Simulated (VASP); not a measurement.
# Rb3SF (antiperovskite type (invented)) in VASP: further runs

Rb3SF (antiperovskite type (invented)) is run at these levels: PBE, r2SCAN; tasks: single point, relaxation of cell and atoms.

Everything below comes from runs of VASP 6.6.1. Logs are shortened: lines on timing, memory, paths and dates and some standing lists are left out, and cuts for length are marked.

**1. The cell of the first run**

It takes space group Pm-3m (No. 221, cubic). The conventional cell has a = 6.275 Å, b = 6.275 Å, c = 6.275 Å, α = 90.00°, β = 90.00°, γ = 90.00°. Within 5.8 Å of F (site symmetry m-3m) lie 12 Rb at 4.44 Å and 8 S at 5.43 Å. Within 4.1 Å of S (site symmetry m-3m) lie 6 Rb at 3.14 Å. Rb (site symmetry 4/mmm) has 2 S at 3.14 Å within 4.1 Å.

**2. Single point, PBE**

INCAR reads:

```
PREC = Accurate
ENCUT = 520
EDIFF = 1E-6
ISMEAR = 0
SIGMA = 0.02
LREAL = F
LASPH = T
NELM = 100
ALGO = Normal
ISIF = 2
LWAVE = F
LCHARG = F
GGA = PE
NBANDS = 28
```

KPOINTS reads:

```
Automatic mesh
0
Gamma
  4 4 4
```

POSCAR reads:

```
Rb3SF
1.0
    6.2745637537      0.0000000000      0.0000000000
    0.0000000000      6.2745637537      0.0000000000
    0.0000000000      0.0000000000      6.2745637537
F S Rb
1 1 3
Direct
    0.0000000000      0.0000000000      0.0000000000
    0.5000000000      0.5000000000      0.5000000000
    0.5000000000      0.5000000000      0.0000000000
    0.5000000000      0.0000000000      0.5000000000
    0.0000000000      0.5000000000      0.5000000000
```

Potentials or basis: VASP PAW PBE potentials, release 64 (F, S, Rb_sv).

Launch:

```console
> cat potpaw_PBE.64/F/POTCAR potpaw_PBE.64/S/POTCAR potpaw_PBE.64/Rb_sv/POTCAR > POTCAR
> mpirun -np 1 vasp_std > vasp.out
```

OUTCAR:

```text
PREC = Accurate
   ENCUT = 520
   EDIFF = 1E-6
   ISMEAR = 0
   LREAL = F
   LASPH = T
   NELM = 100
   ISIF = 2
   GGA = PE

 ion  position               nearest neighbor table
   1  0.000  0.000  0.000-
   2  0.500  0.500  0.500-   3 3.14   4 3.14   5 3.14   3 3.14   4 3.14   5 3.14
   3  0.500  0.500  0.000-   2 3.14   2 3.14   5 4.44   4 4.44   4 4.44   5 4.44   4 4.44   4 4.44
                             5 4.44   5 4.44
   4  0.500  0.000  0.500-   2 3.14   2 3.14   5 4.44   3 4.44   3 4.44   3 4.44   5 4.44   3 4.44
                             5 4.44   5 4.44
   5  0.000  0.500  0.500-   2 3.14   2 3.14   4 4.44   3 4.44   4 4.44   3 4.44   3 4.44   4 4.44
                             3 4.44   4 4.44

  LATTYP: Found a simple cubic cell.
 ALAT       =     6.2745637537

  Lattice vectors:

 A1 = (   6.2745637537,   0.0000000000,   0.0000000000)
 A2 = (   0.0000000000,   6.2745637537,   0.0000000000)
 A3 = (   0.0000000000,   0.0000000000,   6.2745637537)

Analysis of symmetry for initial positions (statically):
=====================================================================
 Subroutine PRICEL returns:
 Original cell was already a primitive cell.

 Routine SETGRP: Setting up the symmetry group for a
 simple cubic supercell.

 Subroutine GETGRP returns: Found 48 space group operations
 (whereof 48 operations were pure point group operations)
 out of a pool of 48 trial point group operations.

The static configuration has the point symmetry O_h .

Analysis of symmetry for dynamics (positions and initial velocities):
=====================================================================
 Subroutine PRICEL returns:
 Original cell was already a primitive cell.

 Routine SETGRP: Setting up the symmetry group for a
 simple cubic supercell.

 Subroutine GETGRP returns: Found 48 space group operations
 (whereof 48 operations were pure point group operations)
 out of a pool of 48 trial point group operations.

The dynamic configuration has the point symmetry O_h .

 Subroutine INISYM returns: Found 48 space group operations
 (whereof 48 operations are pure point group operations),
 and found     1 'primitive' translations

----------------------------------------------------------------------------------------

                                     Primitive cell

  volume of cell :     247.0305

  direct lattice vectors                    reciprocal lattice vectors
     6.274563754  0.000000000  0.000000000     0.159373630  0.000000000  0.000000000
     0.000000000  6.274563754  0.000000000     0.000000000  0.159373630  0.000000000
     0.000000000  0.000000000  6.274563754     0.000000000  0.000000000  0.159373630

  length of vectors
     6.274563754  6.274563754  6.274563754     0.159373630  0.159373630  0.159373630

  position of ions in fractional coordinates (direct lattice)
     0.000000000  0.000000000  0.000000000
     0.500000000  0.500000000  0.500000000
     0.500000000  0.500000000  0.000000000
     0.500000000  0.000000000  0.500000000
     0.000000000  0.500000000  0.500000000

  ion indices of the primitive-cell ions
   primitive index   ion index
                 1           1
                 2           2
                 3           3
                 4           4
                 5           5

----------------------------------------------------------------------------------------

 KPOINTS: Automatic mesh

Automatic generation of k-mesh.
 Grid dimensions read from file:
 generate k-points for:    4    4    4

 Generating k-lattice:

  Cartesian coordinates                     Fractional coordinates (reciprocal lattice)
     0.039843407  0.000000000  0.000000000     0.250000000  0.000000000  0.000000000
     0.000000000  0.039843407  0.000000000     0.000000000  0.250000000  0.000000000
     0.000000000  0.000000000  0.039843407     0.000000000  0.000000000  0.250000000

  Length of vectors
     0.039843407  0.039843407  0.039843407

  Shift w.r.t. Gamma in fractional coordinates (k-lattice)
     0.000000000  0.000000000  0.000000000

 Subroutine IBZKPT returns following result:
 ===========================================

 Found     10 irreducible k-points:

 Following reciprocal coordinates:
            Coordinates               Weight
  0.000000  0.000000  0.000000      1.000000
  0.250000  0.000000  0.000000      6.000000
  0.500000  0.000000  0.000000      3.000000
  0.250000  0.250000  0.000000     12.000000
  0.500000  0.250000  0.000000     12.000000
  0.500000  0.500000  0.000000      3.000000
  0.250000  0.250000  0.250000      8.000000
  0.500000  0.250000  0.250000     12.000000
  0.500000  0.500000  0.250000      6.000000
  0.500000  0.500000  0.500000      1.000000
   k-points           NKPTS =     10   k-points in BZ     NKDIM =     10   number of bands    NBANDS=     28
   number of dos      NEDOS =    301   number of ions     NIONS =      5
   total plane-waves  NPLWV = 110592
   dimension x,y,z NGX =    48 NGY =   48 NGZ =   48
   dimension x,y,z NGXF=    96 NGYF=   96 NGZF=   96
   ions per type =               1   1   3
   NGX,Y,Z   is equivalent  to a cutoff of  12.72, 12.72, 12.72 a.u.
   NGXF,Y,Z  is equivalent  to a cutoff of  25.44, 25.44, 25.44 a.u.
 SYSTEM =  unknown system
   PREC   = accura    normal or accurate (medium, high low for compatibility)
   ISTART =      0    job   : 0-new  1-cont  2-samecut
   ICHARG =      2    charge: 1-file 2-atom 10-const
   ISPIN  =      1    spin polarized calculation?
   LNONCOLLINEAR =      F non collinear calculations
   LSORBIT =      F    spin-orbit coupling
   LASPH  =      T    aspherical Exc in radial PAW
   ENCUT  =  520.0 eV  38.22 Ry    6.18 a.u.  11.67 11.67 11.67*2*pi/ulx,y,z
   NELM   =    100;   NELMIN=  2; NELMDL= -5     # of ELM steps
   EDIFF  = 0.1E-05   stopping-criterion for ELM
   LREAL  =      F    real-space projection
   EDIFFG = 0.1E-04   stopping-criterion for IOM
   NSW    =      0    number of steps for IOM
   IBRION =     -1    ionic relax: 0-MD 1-quasi-New 2-CG
   NFREE  =      0    steps in history (QN), initial steepest desc. (CG)
   ISIF   =      2    stress and relaxation
   ISYM   =      2    0-nonsym 1-usesym 2-fastsym
   POTIM  = 0.5000    time-step for ionic-motion
   TEBEG  =    0.0;   TEEND  =   0.0 temperature during run
   PSTRESS=    0.0 pullay stress
   NELECT =      40.0000    total number of electrons
   NUPDOWN=      -1.0000    fix difference up-down
   EMIN   =  10.00;   EMAX   =-10.00  energy-range for DOS
   EFERMI =   0.00;   METHOD = LEGACY
   ISMEAR =     0;   SIGMA  =   0.02  broadening in eV -4-tet -1-fermi 0-gaus
   EFERMI_NEDOS =   21; number of points for ismear=-14 and -15
   IALGO  =     38    algorithm
   IMIX   =      4    mixing-type and parameters
     AMIX     =   0.40;   BMIX     =  1.00
     AMIX_MAG =   1.60;   BMIX_MAG =  1.00
  volume/ion in A,a.u.               =      49.41       333.41
  Fermi-wavevector in a.u.,A,eV,Ry     =   0.892301  1.686204 10.832969  0.796201
  Thomas-Fermi vector in A             =   2.014232
   LORBIT       =      0    0 simple, 1 ext, 2 COOP (PROOUT), +10 PAW based schemes
   GGA     = PE    functional components
   LHFCALC =     F    Hartree Fock is set to
   AEXX    =    0.0000 exact exchange contribution
   IVDW    =     0    specifies the selected vdW correction
   LEPSILON=     F    determine dielectric tensor
   LRPA    =     F    only Hartree local field effects (RPA)
 non-spin polarized calculation
 Gauss-broadening in eV      SIGMA  =   0.02
  energy-cutoff  :      520.00
  volume of cell :      247.03
 maximum number of plane-waves:      6704
 NGX is ok and might be reduce to    48
   NGX = 23   NGY = 23   NGZ = 23

 number of electron      39.9999997 magnetization

 Free energy of the ion-electron system (eV)
  ---------------------------------------------------
  ext. energy  EPLUGINS =         0.00000000
  ---------------------------------------------------
  free energy    TOTEN  =       -15.12825928 eV

  energy without entropy =      -15.12825928  energy(sigma->0) =      -15.12825928

 E-fermi :  -0.9972     XC(G=0):  -5.8665

 val. band max:       -1.1146093886   @ k =   0.0000   0.0000   0.0000
 cond. band min:       0.3478801969   @ k =   0.0000   0.0000   0.0000
 fundamental gap:      1.4624895855
 Fermi energy:        -0.9971624914

 k-point     1 :       0.0000    0.0000    0.0000
  band No.  band energies     occupation
      1     -27.8941      2.00000
      2     -27.8696      2.00000
      3     -27.8696      2.00000
      4     -20.3539      2.00000
      5     -12.1518      2.00000
      6     -12.1518      2.00000
[... 20 lines left out ...]
     27       5.2064      0.00000
     28       5.2064      0.00000

 k-point     2 :       0.2500    0.0000    0.0000
  band No.  band energies     occupation
      1     -27.8909      2.00000
      2     -27.8726      2.00000
      3     -27.8696      2.00000
      4     -20.3540      2.00000
      5     -12.1705      2.00000
      6     -12.1356      2.00000
[... 20 lines left out ...]
     27       4.5801      0.00000
     28       5.2042      0.00000

 k-point     3 :       0.5000    0.0000    0.0000
  band No.  band energies     occupation
      1     -27.8859      2.00000
      2     -27.8775      2.00000
      3     -27.8696      2.00000
      4     -20.3536      2.00000
      5     -12.2322      2.00000
      6     -12.1118      2.00000
[... 20 lines left out ...]
     27       4.4265      0.00000
     28       4.8303      0.00000

 k-point     4 :       0.2500    0.2500    0.0000
  band No.  band energies     occupation
      1     -27.8881      2.00000
      2     -27.8735      2.00000
      3     -27.8713      2.00000
      4     -20.3538      2.00000
      5     -12.2970      2.00000
      6     -12.1218      2.00000
[... 20 lines left out ...]
     27       4.4699      0.00000
     28       4.7738      0.00000

 k-point     5 :       0.5000    0.2500    0.0000
  band No.  band energies     occupation
      1     -27.8835      2.00000
      2     -27.8775      2.00000
      3     -27.8719      2.00000
      4     -20.3538      2.00000
      5     -12.4048      2.00000
      6     -12.1495      2.00000
[... 20 lines left out ...]
     27       4.0114      0.00000
     28       4.4796      0.00000

 k-point     6 :       0.5000    0.5000    0.0000
  band No.  band energies     occupation
      1     -27.8777      2.00000
      2     -27.8775      2.00000
      3     -27.8775      2.00000
      4     -20.3538      2.00000
      5     -12.5199      2.00000
      6     -12.1743      2.00000
[... 20 lines left out ...]
     27       4.1504      0.00000
     28       4.4790      0.00000

 k-point     7 :       0.2500    0.2500    0.2500
  band No.  band energies     occupation
      1     -27.8858      2.00000
      2     -27.8735      2.00000
      3     -27.8735      2.00000
      4     -20.3538      2.00000
      5     -12.4366      2.00000
      6     -12.1316      2.00000
[... 20 lines left out ...]
     27       4.5161      0.00000
     28       4.6728      0.00000

 k-point     8 :       0.5000    0.2500    0.2500
  band No.  band energies     occupation
      1     -27.8817      2.00000
      2     -27.8775      2.00000
      3     -27.8735      2.00000
      4     -20.3539      2.00000
      5     -12.5420      2.00000
      6     -12.1531      2.00000
[... 20 lines left out ...]
     27       4.3055      0.00000
     28       4.3168      0.00000

 k-point     9 :       0.5000    0.5000    0.2500
  band No.  band energies     occupation
      1     -27.8776      2.00000
      2     -27.8775      2.00000
      3     -27.8775      2.00000
      4     -20.3539      2.00000
      5     -12.6456      2.00000
      6     -12.1743      2.00000
[... 20 lines left out ...]
     27       3.8526      0.00000
     28       4.6466      0.00000

 k-point    10 :       0.5000    0.5000    0.5000
  band No.  band energies     occupation
      1     -27.8774      2.00000
      2     -27.8774      2.00000
      3     -27.8774      2.00000
      4     -20.3539      2.00000
      5     -12.7443      2.00000
      6     -12.1743      2.00000
[... 20 lines left out ...]
     27       3.4275      0.00000
     28       4.8732      0.00000

------------------------ aborting loop because EDIFF is reached ----------------------------------------

  FORCE on cell =-STRESS in cart. coord.  units (eV):
  Direction    XX          YY          ZZ          XY          YZ          ZX
  --------------------------------------------------------------------------------------
  -------------------------------------------------------------------------------------
  Total       -0.0121494     -0.0121494     -0.0121494      0.0000000      0.0000000     -0.0000000
  in kB       -0.0787978     -0.0787978     -0.0787978      0.0000000      0.0000000     -0.0000000
  external PRESSURE =      -0.0787978 kB  Pullay stress =       0.0000000 kB

 VOLUME and BASIS-vectors are now :
 -----------------------------------------------------------------------------
  energy-cutoff  :      520.00
  volume of cell :      247.03
      direct lattice vectors                 reciprocal lattice vectors
     6.274563754  0.000000000  0.000000000     0.159373630  0.000000000  0.000000000
     0.000000000  6.274563754  0.000000000     0.000000000  0.159373630  0.000000000
     0.000000000  0.000000000  6.274563754     0.000000000  0.000000000  0.159373630

 POSITION                                       TOTAL-FORCE (eV/Angst)
 -----------------------------------------------------------------------------------
      0.00000      0.00000      0.00000         0.000000      0.000000      0.000000
      3.13728      3.13728      3.13728         0.000000      0.000000      0.000000
      3.13728      3.13728      0.00000         0.000000      0.000000      0.000000
      3.13728      0.00000      3.13728         0.000000      0.000000      0.000000
      0.00000      3.13728      3.13728         0.000000      0.000000      0.000000
 -----------------------------------------------------------------------------------
    total drift:                                0.000000      0.000000     -0.000000

  FREE ENERGIE OF THE ION-ELECTRON SYSTEM (eV)
  ---------------------------------------------------
  free  energy   TOTEN  =       -15.1282592845 eV

  energy  without entropy=      -15.1282592845  energy(sigma->0) =      -15.12825928
```

Wall time 31 s (1 thread of Intel Xeon 6975P-C (Granite Rapids), shared host); peak memory 0.34 GiB.

What came out:

| Item | Value |
| --- | --- |
| Free energy | -15.1283 eV |
| Pressure | 0.0 GPa |
| Band gap on the k mesh | 1.46 eV |

Levels at points of the mesh, in eV from the valence-band top:
| k point | band 18 | band 19 | band 20 | band 21 | band 22 | band 23 |
| --- | --- | --- | --- | --- | --- | --- |
| (0.00, 0.00, 0.00) | 0.00 | 0.00 | 0.00 | 1.46 | 3.77 | 3.77 |
| (0.50, 0.00, 0.00) | -0.82 | -0.08 | -0.08 | 2.66 | 2.85 | 4.54 |
| (0.50, 0.50, 0.00) | -0.81 | -0.81 | -0.16 | 3.66 | 3.69 | 3.69 |
| (0.50, 0.50, 0.50) | -0.94 | -0.94 | -0.94 | 3.86 | 4.44 | 4.44 |

A k mesh can miss the band edges.

(Part 1 of 2 ends here.)
